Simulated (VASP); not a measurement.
# CaAl2Pb2 (P-3m1) in VASP: single point with PBE

Aim: the single point of CaAl2Pb2 with PBE.

Program: VASP 6.6.1. These are calculated values, not measurements. Logs are shortened: lines on timing, memory, paths and dates and some standing lists are left out, and cuts for length are marked.

## Step 1: The structure

The structure is trigonal, space group P-3m1 (No. 164). Conventional cell: a = 4.601 Å, b = 4.601 Å, c = 7.671 Å, α = 90.00°, β = 90.00°, γ = 120.00°. Pb (site symmetry 3m) has 4 Al at 2.85 to 2.89 Å and 3 Ca at 3.25 Å as nearest neighbours. Around Ca (site symmetry -3m) lie 6 Pb at 3.25 Å. Al (site symmetry 3m) is surrounded by 4 Pb at 2.85 to 2.89 Å and 3 Al at 3.24 Å.

The cell comes from a database or a generator and needn't be the stable form of this composition.

## Step 2: Single point, PBE

Contents of INCAR:

```
SYSTEM = CaAl2Pb2
PREC = Accurate ; ENCUT = 520
EDIFF = 1E-6 ; ISMEAR = -1
SIGMA = 0.03 ; LREAL = .False.
LASPH = .True. ; NELM = 100
ALGO = Normal ; ISIF = 2
LWAVE = .False. ; LCHARG = .True.
GGA = PE ; LELF = .True.
LVHAR = .True. ; NBANDS = 30
```

Contents of KPOINTS:

```
regular mesh
0
Gamma
  8 8 4
  0 0 0
```

Contents of POSCAR:

```
CaAl2Pb2
1.0
    4.6005714534      0.0000000000      0.0000000000
   -2.3002857267      3.9842117505      0.0000000000
    0.0000000000      0.0000000000      7.6705726121
Pb Ca Al
2 1 2
Direct
    0.6666666667      0.3333333333      0.7564228317
    0.3333333333      0.6666666667      0.2435771683
    0.0000000000      0.0000000000      0.0000000000
    0.6666666667      0.3333333333      0.3790322540
    0.3333333333      0.6666666667      0.6209677460
```

Potentials or basis: VASP PAW PBE potentials, release 64 (Pb_d, Ca_sv, Al).

On the command line:

```bash
$ cat potpaw_PBE.64/Pb_d/POTCAR potpaw_PBE.64/Ca_sv/POTCAR potpaw_PBE.64/Al/POTCAR > POTCAR
$ mpirun -np 1 vasp_std > vasp.out
```

OUTCAR:

```text
SYSTEM = CaAl2Pb2
   PREC = Accurate
   ENCUT = 520
   EDIFF = 1E-6
   ISMEAR = -1
   LREAL = .False.
   LASPH = .True.
   NELM = 100
   ISIF = 2
   GGA = PE

 ion  position               nearest neighbor table
   1  0.667  0.333  0.756-   5 2.85   5 2.85   5 2.85   4 2.89   3 3.25   3 3.25   3 3.25
   2  0.333  0.667  0.244-   4 2.85   4 2.85   4 2.85   5 2.89   3 3.25   3 3.25   3 3.25
   3  0.000  0.000  0.000-   1 3.25   2 3.25   2 3.25   1 3.25   1 3.25   2 3.25
   4  0.667  0.333  0.379-   2 2.85   2 2.85   2 2.85   1 2.89   5 3.24   5 3.24   5 3.24
   5  0.333  0.667  0.621-   1 2.85   1 2.85   1 2.85   2 2.89   4 3.24   4 3.24   4 3.24

  LATTYP: Found a hexagonal cell.
 ALAT       =     4.6005714534
 C/A-ratio  =     1.6673086572

  Lattice vectors:

 A1 = (   4.6005714534,   0.0000000000,   0.0000000000)
 A2 = (  -2.3002857267,   3.9842117505,   0.0000000000)
 A3 = (   0.0000000000,   0.0000000000,   7.6705726121)

Analysis of symmetry for initial positions (statically):
=====================================================================
 Subroutine PRICEL returns:
 Original cell was already a primitive cell.

 Routine SETGRP: Setting up the symmetry group for a
 hexagonal supercell.

 Subroutine GETGRP returns: Found 12 space group operations
 (whereof 12 operations were pure point group operations)
 out of a pool of 24 trial point group operations.

The static configuration has the point symmetry D_3d.

Analysis of symmetry for dynamics (positions and initial velocities):
=====================================================================
 Subroutine PRICEL returns:
 Original cell was already a primitive cell.

 Routine SETGRP: Setting up the symmetry group for a
 hexagonal supercell.

 Subroutine GETGRP returns: Found 12 space group operations
 (whereof 12 operations were pure point group operations)
 out of a pool of 24 trial point group operations.

The dynamic configuration has the point symmetry D_3d.

 Subroutine INISYM returns: Found 12 space group operations
 (whereof 12 operations are pure point group operations),
 and found     1 'primitive' translations

----------------------------------------------------------------------------------------

                                     Primitive cell

  volume of cell :     140.5989

  direct lattice vectors                    reciprocal lattice vectors
     4.600571453  0.000000000  0.000000000     0.217364301  0.125495338  0.000000000
    -2.300285727  3.984211751  0.000000000     0.000000000  0.250990676  0.000000000
     0.000000000  0.000000000  7.670572612     0.000000000  0.000000000  0.130368364

  length of vectors
     4.600571453  4.600571453  7.670572612     0.250990676  0.250990676  0.130368364

  position of ions in fractional coordinates (direct lattice)
     0.666666667  0.333333333  0.756422832
     0.333333333  0.666666667  0.243577168
     0.000000000  0.000000000  0.000000000
     0.666666667  0.333333333  0.379032254
     0.333333333  0.666666667  0.620967746

  ion indices of the primitive-cell ions
   primitive index   ion index
                 1           1
                 2           2
                 3           3
                 4           4
                 5           5

----------------------------------------------------------------------------------------

 KPOINTS: regular mesh

Automatic generation of k-mesh.
 Grid dimensions read from file:
 generate k-points for:    8    8    4

 Generating k-lattice:

  Cartesian coordinates                     Fractional coordinates (reciprocal lattice)
     0.027170538  0.015686917  0.000000000     0.125000000  0.000000000  0.000000000
     0.000000000  0.031373834  0.000000000     0.000000000  0.125000000  0.000000000
     0.000000000  0.000000000  0.032592091     0.000000000  0.000000000  0.250000000

  Length of vectors
     0.031373834  0.031373834  0.032592091

  Shift w.r.t. Gamma in fractional coordinates (k-lattice)
     0.000000000  0.000000000  0.000000000

 Subroutine IBZKPT returns following result:
 ===========================================

 Found     35 irreducible k-points:

 Following reciprocal coordinates:
            Coordinates               Weight
  0.000000  0.000000  0.000000      1.000000
  0.125000  0.000000  0.000000      6.000000
  0.250000  0.000000  0.000000      6.000000
  0.375000  0.000000  0.000000      6.000000
  0.500000  0.000000  0.000000      3.000000
  0.125000  0.125000  0.000000      6.000000
[... 16 lines left out ...]
 -0.125000  0.500000  0.250000     12.000000
  0.250000  0.250000  0.250000     12.000000
 [... further k-points ...]
   k-points           NKPTS =     35   k-points in BZ     NKDIM =     35   number of bands    NBANDS=     30
   number of dos      NEDOS =    301   number of ions     NIONS =      5
   total plane-waves  NPLWV =  77760
   dimension x,y,z NGX =    36 NGY =   36 NGZ =   60
   dimension x,y,z NGXF=    72 NGYF=   72 NGZF=  120
   ions per type =               2   1   2
   NGX,Y,Z   is equivalent  to a cutoff of  13.01, 13.01, 13.00 a.u.
   NGXF,Y,Z  is equivalent  to a cutoff of  26.02, 26.02, 26.01 a.u.
 SYSTEM =  CaAl2Pb2
   PREC   = accura    normal or accurate (medium, high low for compatibility)
   ISTART =      0    job   : 0-new  1-cont  2-samecut
   ICHARG =      2    charge: 1-file 2-atom 10-const
   ISPIN  =      1    spin polarized calculation?
   LNONCOLLINEAR =      F non collinear calculations
   LSORBIT =      F    spin-orbit coupling
   LASPH  =      T    aspherical Exc in radial PAW
   ENCUT  =  520.0 eV  38.22 Ry    6.18 a.u.   8.55  8.55 14.26*2*pi/ulx,y,z
   NELM   =    100;   NELMIN=  2; NELMDL= -5     # of ELM steps
   EDIFF  = 0.1E-05   stopping-criterion for ELM
   LREAL  =      F    real-space projection
   EDIFFG = 0.1E-04   stopping-criterion for IOM
   NSW    =      0    number of steps for IOM
   IBRION =     -1    ionic relax: 0-MD 1-quasi-New 2-CG
   NFREE  =      0    steps in history (QN), initial steepest desc. (CG)
   ISIF   =      2    stress and relaxation
   ISYM   =      2    0-nonsym 1-usesym 2-fastsym
   POTIM  = 0.5000    time-step for ionic-motion
   TEBEG  =    0.0;   TEEND  =   0.0 temperature during run
   PSTRESS=    0.0 pullay stress
   NELECT =      44.0000    total number of electrons
   NUPDOWN=      -1.0000    fix difference up-down
   EMIN   =  10.00;   EMAX   =-10.00  energy-range for DOS
   EFERMI =   0.00;   METHOD = LEGACY
   ISMEAR =    -1;   SIGMA  =   0.03  broadening in eV -4-tet -1-fermi 0-gaus
   EFERMI_NEDOS =   21; number of points for ismear=-14 and -15
   IALGO  =     38    algorithm
   IMIX   =      4    mixing-type and parameters
     AMIX     =   0.40;   BMIX     =  1.00
     AMIX_MAG =   1.60;   BMIX_MAG =  1.00
  volume/ion in A,a.u.               =      28.12       189.76
  Fermi-wavevector in a.u.,A,eV,Ry     =   1.111472  2.100377 16.808219  1.235369
  Thomas-Fermi vector in A             =   2.248035
   LORBIT       =      0    0 simple, 1 ext, 2 COOP (PROOUT), +10 PAW based schemes
   GGA     = PE    functional components
   LHFCALC =     F    Hartree Fock is set to
   AEXX    =    0.0000 exact exchange contribution
   IVDW    =     0    specifies the selected vdW correction
   LEPSILON=     F    determine dielectric tensor
   LRPA    =     F    only Hartree local field effects (RPA)
 non-spin polarized calculation
  energy-cutoff  :      520.00
  volume of cell :      140.60
 maximum number of plane-waves:      3827
 NGX is ok and might be reduce to    36
   NGX = 17   NGY = 17   NGZ = 29

 number of electron      43.9999997 magnetization

 Free energy of the ion-electron system (eV)
  ---------------------------------------------------
  ext. energy  EPLUGINS =         0.00000000
  ---------------------------------------------------
  free energy    TOTEN  =       -16.76213399 eV

  energy without entropy =      -16.75941272  energy(sigma->0) =      -16.76077336

 E-fermi :   5.4435     XC(G=0):  -9.1986

 val. band max:        5.4268743646   @ k =   0.0000   0.3750   0.2500
 cond. band min:       5.4711631435   @ k =   0.3750   0.0000   0.2500
 fundamental gap:      0.0442887789
 Fermi energy:         5.4435137311

 k-point     1 :       0.0000    0.0000    0.0000
  band No.  band energies     occupation
      1     -36.4363      2.00000
      2     -17.4681      2.00000
      3     -17.4481      2.00000
      4     -17.4481      2.00000
      5     -11.3681      2.00000
      6     -11.3681      2.00000
[... 22 lines left out ...]
     29       7.8147      0.00000
     30       7.8972      0.00000

 k-point     2 :       0.1250    0.0000    0.0000
  band No.  band energies     occupation
      1     -36.4362      2.00000
      2     -17.4677      2.00000
      3     -17.4513      2.00000
      4     -17.4489      2.00000
      5     -11.3681      2.00000
      6     -11.3656      2.00000
[... 22 lines left out ...]
     29       8.0188      0.00000
     30       8.4650      0.00000

 k-point     3 :       0.2500    0.0000    0.0000
  band No.  band energies     occupation
      1     -36.4359      2.00000
      2     -17.4666      2.00000
      3     -17.4589      2.00000
      4     -17.4508      2.00000
      5     -11.3685      2.00000
      6     -11.3606      2.00000
[... 22 lines left out ...]
     29       8.7385      0.00000
     30       9.3049      0.00000

 k-point     4 :       0.3750    0.0000    0.0000
  band No.  band energies     occupation
      1     -36.4355      2.00000
      2     -17.4665      2.00000
      3     -17.4655      2.00000
      4     -17.4528      2.00000
      5     -11.3757      2.00000
      6     -11.3607      2.00000
[... 616 lines left out ...]
     29       8.6720      0.00000
     30       9.3472      0.00000

 k-point    23 :      -0.1250    0.5000    0.2500
  band No.  band energies     occupation
      1     -36.4354      2.00000
      2     -17.4680      2.00000
      3     -17.4651      2.00000
      4     -17.4552      2.00000
      5     -11.3757      2.00000
      6     -11.3621      2.00000
[... 22 lines left out ...]
     29       8.6452      0.00000
     30       9.5176      0.00000

 k-point    24 :       0.2500    0.2500    0.2500
  band No.  band energies     occupation
      1     -36.4354      2.00000
      2     -17.4656      2.00000
      3     -17.4651      2.00000
      4     -17.4576      2.00000
      5     -11.3712      2.00000
      6     -11.3615      2.00000
[... 22 lines left out ...]
     29       8.6475      0.00000
     30       8.8850      0.00000

 [... further k-points ...]
[... 5 lines left out ...]
  --------------------------------------------------------------------------------------
  -------------------------------------------------------------------------------------
  Total       -0.0401942     -0.0401942     -0.0074440     -0.0000000      0.0000000      0.0000000
  in kB       -0.4580283     -0.4580283     -0.0848274     -0.0000000      0.0000000      0.0000000
  external PRESSURE =      -0.3336280 kB  Pullay stress =       0.0000000 kB

 VOLUME and BASIS-vectors are now :
 -----------------------------------------------------------------------------
  energy-cutoff  :      520.00
  volume of cell :      140.60
      direct lattice vectors                 reciprocal lattice vectors
     4.600571453  0.000000000  0.000000000     0.217364301  0.125495338  0.000000000
    -2.300285727  3.984211751  0.000000000     0.000000000  0.250990676  0.000000000
     0.000000000  0.000000000  7.670572612     0.000000000  0.000000000  0.130368364

 POSITION                                       TOTAL-FORCE (eV/Angst)
 -----------------------------------------------------------------------------------
      2.30029      1.32807      5.80220        -0.000000      0.000000     -0.006754
     -0.00000      2.65614      1.86838         0.000000     -0.000000      0.006754
      0.00000      0.00000      0.00000         0.000000      0.000000      0.000000
      2.30029      1.32807      2.90739         0.000000      0.000000     -0.036334
     -0.00000      2.65614      4.76318         0.000000     -0.000000      0.036334
 -----------------------------------------------------------------------------------
    total drift:                                0.000000      0.000000     -0.000000

  FREE ENERGIE OF THE ION-ELECTRON SYSTEM (eV)
  ---------------------------------------------------
  free  energy   TOTEN  =       -16.7621339891 eV

  energy  without entropy=      -16.7594127218  energy(sigma->0) =      -16.76077336
```

Run time: 61 s. Hardware: 1 thread of Intel Xeon 6975P-C (Granite Rapids), shared host; peak memory 0.34 GiB.

Results:

| Item | Value |
| --- | --- |
| Free energy | -16.7621 eV |
| Pressure | 0.0 GPa |
| Largest force | 0.036 eV/Å |
| Band gap on the k mesh | none (metal or under the smearing width) |

Forces in eV/Å, atoms in the order of the input:
```
Pb   0.000  0.000 -0.007
Pb   0.000  0.000  0.007
Ca   0.000  0.000  0.000
Al   0.000  0.000 -0.036
Al   0.000  0.000  0.036
```

Spin-orbit coupling is left out, which matters for the levels of Pb.
